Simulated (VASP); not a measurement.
Level of theory: modified Becke-Johnson potential (mBJ), VASP's PBE PAW potentials (set 64) (plane waves; VASP).

VASP ran on this input.

POSCAR:
```
SiRu
1
    4.7315407570     0.0000000000     0.0000000000
    0.0000000000     4.7315407570     0.0000000000
    0.0000000000     0.0000000000     4.7315407570
Si Ru
4 4
Direct
  0.1622790776   0.3377209224   0.6622790776
  0.3377209224   0.6622790776   0.1622790776
  0.6622790776   0.1622790776   0.3377209224
  0.8377209224   0.8377209224   0.8377209224
  0.8703630291   0.6296369709   0.3703630291
  0.6296369709   0.3703630291   0.8703630291
  0.3703630291   0.8703630291   0.6296369709
  0.1296369709   0.1296369709   0.1296369709
```

### KPOINTS
```
Automatic mesh
0
Gamma
4 4 4
0 0 0
```

KPOINTS_OPT:
```
k-points along high-symmetry lines
9
Line-mode
Reciprocal
  0.000000   0.000000   0.000000 ! GAMMA
  0.000000   0.500000   0.000000 ! X

  0.000000   0.500000   0.000000 ! X
  0.500000   0.500000   0.000000 ! M

  0.500000   0.500000   0.000000 ! M
  0.000000   0.000000   0.000000 ! GAMMA

  0.000000   0.000000   0.000000 ! GAMMA
  0.500000   0.500000   0.500000 ! R

  0.500000   0.500000   0.500000 ! R
  0.000000   0.500000   0.000000 ! X

  0.500000   0.500000   0.500000 ! R
  0.500000   0.500000   0.000000 ! M

  0.500000   0.500000   0.000000 ! M
  0.500000   0.000000   0.000000 ! X_1
```

**INCAR**
```
SYSTEM = SiRu
PREC = Accurate; ENCUT = 400; LREAL = F
LASPH = T
EDIFF = 1E-6; NELM = 200; ALGO = Normal
LMAXMIX = 4; LMIXTAU = T
ISMEAR = 0; SIGMA = 0.05
METAGGA = MBJ
ISIF = 0
LWAVE = F; LCHARG = F
```

POTCAR, in this order: Si Ru_pv (PBE.64 set). Program: vasp_std. Read from the step before: WAVECAR.

The resulting files:

OUTCAR:
```
 ion  position               nearest neighbor table
   1  0.162  0.338  0.662-   5 2.39   8 2.43   7 2.43   6 2.43   7 2.71   8 2.71   6 2.71   2 2.94
                             2 2.94   3 2.94   4 2.94   3 2.94   4 2.94
   2  0.338  0.662  0.162-   6 2.39   7 2.43   5 2.43   8 2.43   5 2.71   7 2.71   8 2.71   1 2.94
                             1 2.94   3 2.94   3 2.94   4 2.94   4 2.94
   3  0.662  0.162  0.338-   7 2.39   6 2.43   5 2.43   8 2.43   6 2.71   5 2.71   8 2.71   1 2.94
                             4 2.94   2 2.94   2 2.94   1 2.94   4 2.94
   4  0.838  0.838  0.838-   8 2.39   5 2.43   7 2.43   6 2.43   6 2.71   5 2.71   7 2.71   2 2.94
                             3 2.94   1 2.94   3 2.94   1 2.94   2 2.94
   5  0.870  0.630  0.370-   1 2.39   4 2.43   3 2.43   2 2.43   3 2.71   4 2.71   2 2.71   8 2.90
                             6 2.90   6 2.90   8 2.90   7 2.90   7 2.90
   6  0.630  0.370  0.870-   2 2.39   3 2.43   1 2.43   4 2.43   1 2.71   3 2.71   4 2.71   8 2.90
                             5 2.90   5 2.90   7 2.90   7 2.90   8 2.90
   7  0.370  0.870  0.630-   3 2.39   2 2.43   1 2.43   4 2.43   2 2.71   1 2.71   4 2.71   8 2.90
                             8 2.90   5 2.90   6 2.90   6 2.90   5 2.90
   8  0.130  0.130  0.130-   4 2.39   1 2.43   3 2.43   2 2.43   2 2.71   1 2.71   3 2.71   5 2.90
                             6 2.90   7 2.90   7 2.90   5 2.90   6 2.90
  LATTYP: Found a simple cubic cell.
 ALAT       =     4.7315407570
 Subroutine PRICEL returns:
 Original cell was already a primitive cell.
 Subroutine GETGRP returns: Found 12 space group operations
The static configuration has the point symmetry C_3 .
 The point group associated with its full space group is T   .
The dynamic configuration has the point symmetry C_3 .
...
```

OSZICAR:
```
       N       E                     dE             d eps       ncg     rms          rms(c)
DAV:   1     0.933511367113E+03    0.93351E+03   -0.86248E+00   946   0.158E+01    0.658E+00
DAV:   2     0.933659575099E+03    0.14821E+00   -0.97216E+00  1025   0.136E+01    0.479E+00
DAV:   3     0.934405641269E+03    0.74607E+00   -0.36175E+00  1045   0.894E+00    0.245E+00
DAV:   4     0.935004344919E+03    0.59870E+00   -0.65364E-01  1054   0.437E+00    0.127E+00
DAV:   5     0.935174342140E+03    0.17000E+00   -0.93138E-02  1118   0.155E+00    0.677E-01
DAV:   6     0.935306545964E+03    0.13220E+00   -0.57387E-02  1086   0.100E+00    0.264E-01
DAV:   7     0.935309841677E+03    0.32957E-02   -0.69007E-03  1284   0.413E-01    0.365E-01
DAV:   8     0.935317478279E+03    0.76366E-02   -0.22998E-03  1089   0.250E-01    0.213E-01
DAV:   9     0.935309994948E+03   -0.74833E-02   -0.82007E-03  1067   0.419E-01    0.120E-01
DAV:  10     0.935310172544E+03    0.17760E-03   -0.69637E-04  1024   0.112E-01    0.655E-02
DAV:  11     0.935310096784E+03   -0.75760E-04   -0.10292E-04  1108   0.533E-02    0.301E-02
DAV:  12     0.935310026890E+03   -0.69894E-04   -0.17140E-05  1052   0.182E-02    0.105E-02
DAV:  13     0.935309336846E+03   -0.69004E-03   -0.17019E-05   996   0.151E-02    0.138E-02
DAV:  14     0.935308900820E+03   -0.43603E-03   -0.12030E-06   560   0.718E-03    0.945E-03
DAV:  15     0.935308557959E+03   -0.34286E-03   -0.32533E-07   545   0.317E-03    0.257E-03
DAV:  16     0.935308499596E+03   -0.58363E-04   -0.26416E-07   542   0.300E-03    0.103E-03
DAV:  17     0.935308509424E+03    0.98286E-05   -0.70219E-08   536   0.108E-03    0.906E-04
DAV:  18     0.935308576385E+03    0.66961E-04   -0.36101E-08   521   0.795E-04    0.496E-04
DAV:  19     0.935308574225E+03   -0.21598E-05   -0.25784E-08   509   0.598E-04    0.383E-04
DAV:  20     0.935308578303E+03    0.40773E-05   -0.13116E-08   509   0.467E-04    0.162E-04
DAV:  21     0.935308571175E+03   -0.71276E-05   -0.66312E-09   509   0.312E-04    0.518E-05
DAV:  22     0.935308569092E+03   -0.20827E-05   -0.39030E-09   509   0.222E-04    0.378E-05
DAV:  23     0.935308562953E+03   -0.61392E-05   -0.27145E-09   509   0.212E-04    0.530E-05
DAV:  24     0.935308561120E+03   -0.18329E-05   -0.17785E-09   509   0.150E-04    0.410E-05
DAV:  25     0.935308561546E+03    0.42534E-06   -0.11742E-09   509   0.113E-04
   1 F= 0.93530856E+03 E0= 0.93530857E+03  d E =-.127067E-04
       N       E                     dE             ncg
       N       E                     dE             ncg
       N       E                     dE             ncg
       N       E                     dE             ncg
       N       E                     dE             ncg
       N       E                     dE             ncg
```

File OUTCAR:
```
------------------------ aborting loop because EDIFF is reached ----------------------------------------
  volume of cell :      105.93
      direct lattice vectors                 reciprocal lattice vectors
     4.731540757  0.000000000  0.000000000     0.211347646  0.000000000  0.000000000
     0.000000000  4.731540757  0.000000000     0.000000000  0.211347646  0.000000000
     0.000000000  0.000000000  4.731540757     0.000000000  0.000000000  0.211347646
 POSITION                                       TOTAL-FORCE (eV/Angst)
 -----------------------------------------------------------------------------------
      0.76783      1.59794      3.13360         0.756070     -0.756070      0.756070
      1.59794      3.13360      0.76783        -0.756070      0.756070      0.756070
      3.13360      0.76783      1.59794         0.756070      0.756070     -0.756070
      3.96371      3.96371      3.96371        -0.756070     -0.756070     -0.756070
      4.11816      2.97915      1.75239        -0.776711      0.776711     -0.776711
      2.97915      1.75239      4.11816         0.776711     -0.776711     -0.776711
      1.75239      4.11816      2.97915        -0.776711     -0.776711      0.776711
      0.61338      0.61338      0.61338         0.776711      0.776711      0.776711
 -----------------------------------------------------------------------------------
    total drift:                                0.000001      0.000001      0.000000
  FREE ENERGIE OF THE ION-ELECTRON SYSTEM (eV)
  ---------------------------------------------------
  free  energy   TOTEN  =       935.3085615456 eV

  energy  without entropy=      935.3085742523  energy(sigma->0) =      935.30856790

     CMBJ =    1.0000

     CMBJA=   -0.0120

     CMBJB=    1.0230

     CMBJE=    0.5000

    CMBJ =    1.1139
```
(Selected blocks of OUTCAR.)

OUTCAR:
```
 val. band max:       11.9026094362   @ k =   0.2500   0.0000   0.0000

 cond. band min:      12.1560342568   @ k =   0.2500   0.2500   0.0000


 Fermi energy:        12.0257132814

 k-point     1 :       0.0000    0.0000    0.0000
  band No.  band energies     occupation
      1     -31.0239      2.00000
      2     -31.0239      2.00000
      3     -31.0239      2.00000
      4     -30.8542      2.00000
      5     -30.8510      2.00000
      6     -30.8510      2.00000
      7     -30.8510      2.00000
      8     -30.7019      2.00000
      9     -30.7019      2.00000
     10     -30.6426      2.00000
     11     -30.6426      2.00000
     12     -30.6426      2.00000
     13      -0.4300      2.00000
     14       3.6192      2.00000
     15       3.6192      2.00000
     16       3.6192      2.00000
     17       6.6348      2.00000
     18       6.6348      2.00000
     19       6.6348      2.00000
     20       7.3321      2.00000
     21       7.4301      2.00000
     22       7.4301      2.00000
     23       7.4301      2.00000
     24       8.3359      2.00000
     25       8.3359      2.00000
     26       8.3640      2.00000
     27       8.3640      2.00000
     28       8.3640      2.00000
     29       9.6230      2.00000
     30       9.6230      2.00000
     31       9.6230      2.00000
     32      11.3818      2.00000
     33      11.3818      2.00000
     34      11.3818      2.00000
     35      11.4818      2.00000
     36      11.4818      2.00000
     37      12.9369      0.00000
     38      12.9369      0.00000
     39      12.9369      0.00000
     40      15.0314      0.00000
     41      15.0314      0.00000
     42      15.0314      0.00000
     43      16.4199      0.00000

 k-point     2 :       0.2500    0.0000    0.0000
  band No.  band energies     occupation
      1     -31.0497      2.00000
      2     -31.0329      2.00000
      3     -30.9763      2.00000
      4     -30.8880      2.00000
      5     -30.8805      2.00000
...
```

mBJ is a potential without an energy functional, so only the levels count.

The structure comes from a computed database's SiRu entry (P2_13); how it stands against other phases isn't given here. It was relaxed first. The cell's shape comes from a PBE relaxation.
